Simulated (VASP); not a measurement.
Energy against volume of Cu$_{3}$Au (L1_2). All values below come from PBE GGA with D3 dispersion (Becke-Johnson damping), VASP's PBE PAW potentials (set 64) (plane waves; VASP). Numerical set-up: 520 eV cut-off, 8×8×8 Γ-centred mesh, first-order Methfessel-Paxton smearing of 0.10 eV, potentials Cu Au.

| V (Å³/atom) | E (eV/atom) |
|---|---|
| 12.128 | -4.21110 |
| 12.515 | -4.23208 |
| 12.903 | -4.23884 |
| 13.290 | -4.23369 |

Fit these four points and predict the energy of the run at 13.677 Å³/atom.

A cubic in V^(−2/3), the third-order Birch-Murnaghan form, passes through the four points with V0 = 12.92 Å³/atom and B0 = 163 GPa, and gives -4.2186 eV/atom there. The run gave -4.2186 eV/atom, -0.0 meV/atom from the fit; all five points give B0 = 163 GPa.

The compound is Cu3Au in the L1_2 structure. It was relaxed first.
